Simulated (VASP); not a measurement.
Method: r2SCAN meta-GGA, VASP's PBE PAW potentials (set 64) (plane waves; VASP).

A VASP calculation is set up with these files.

**POSCAR**
```
Li
1.0
 -1.7335069027   1.7335069027   1.7335069027
  1.7335069027  -1.7335069027   1.7335069027
  1.7335069027   1.7335069027  -1.7335069027
Li
1
Cartesian
  0.0000000000   0.0000000000   0.0000000000
```

**INCAR**
```
ALGO  =  Normal
EDIFF  =  1E-5
EDIFFG  =  -0.03
ENCUT  =  450
IBRION  =  2
ISIF  =  2
ISMEAR  =  1
LASPH  =  .TRUE.
LCHARG  =  .FALSE.
LMIXTAU  =  .TRUE.
LREAL  =  .FALSE.
LWAVE  =  .FALSE.
METAGGA  =  R2SCAN
NELM  =  100
NELMIN  =  4
NSW  =  20
PREC  =  Normal
SIGMA  =  0.1
SYSTEM  =  Li
```

File KPOINTS:
```
Automatic mesh
0
Gamma
17 17 17
0 0 0
```

POTCAR, in this order: Li_sv (PBE.64 set). Program: vasp_std.

### Question
Predict the energy per atom (σ→0), band gap (on the k-mesh).

### Answer

- energy per atom (σ→0) = -2.379 eV/atom
- band gap (on the k-mesh) = none (metal, semimetal or under 0.01 eV)

### OSZICAR
```
...
DAV:  17    -0.237851811014E+01   -0.87301E-04   -0.71708E-05  1825   0.657E-02    0.240E-02
DAV:  18    -0.237886168340E+01   -0.34357E-03   -0.11319E-04  1875   0.851E-02    0.168E-02
DAV:  19    -0.237905511029E+01   -0.19343E-03   -0.11816E-04  1845   0.803E-02    0.113E-02
DAV:  20    -0.237932201497E+01   -0.26690E-03   -0.13753E-04  1865   0.889E-02    0.533E-03
DAV:  21    -0.237941255403E+01   -0.90539E-04   -0.53101E-05  1880   0.633E-02    0.136E-03
DAV:  22    -0.237935336370E+01    0.59190E-04   -0.75722E-07  1120   0.109E-02    0.699E-04
DAV:  23    -0.237935014131E+01    0.32224E-05   -0.33884E-07   825   0.571E-03
   1 F= -.23793501E+01 E0= -.23793550E+01  d E =-.237935E+01
```

The compound is Li in the bcc structure. It was relaxed first.
